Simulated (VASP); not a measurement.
Computed with PBE GGA, VASP's PBE PAW potentials (set 64) (plane waves; VASP).

VASP ran on this input.

### KPOINTS
```
Automatic mesh
0
Gamma
8 8 5
0 0 0
```

INCAR:
```
SYSTEM = Te2Pt
PREC = Accurate; ENCUT = 300; LREAL = .False.
LASPH = .True.
EDIFF = 1E-6; NELM = 100; ALGO = Normal
LMAXMIX = 6
ISMEAR = -1; SIGMA = 0.1
GGA = PE
ISIF = 2
LWAVE = .False.; LCHARG = .False.
```

**POSCAR**
```
Te2Pt
1
    4.0469700000     0.0000000000     0.0000000000
   -2.0234850000     3.5047790000     0.0000000000
    0.0000000000     0.0000000000     5.4784400000
Te Pt
2 1
Direct
  0.6666670000   0.3333330000   0.7508600000
  0.3333330000   0.6666670000   0.2491400000
  0.0000000000   0.0000000000   0.0000000000
```

POTCAR, in this order: Te Pt (PBE.64 set). Program: vasp_std.

Question: What will the output report for the number of irreducible k-points (NKPTS), largest plane-wave count, number of space-group operations, FFT grid (NGX, NGY, NGZ)?

Answer: 
```yaml
number of irreducible k-points (NKPTS): 40
largest_plane_wave_count: 930
number_of_space_group_operations: 12
FFT grid (NGX, NGY, NGZ): 24 × 24 × 32
```

The structure comes from a computed database's Te2Pt entry; how it stands against other phases isn't given here. The cell was not relaxed at this level.
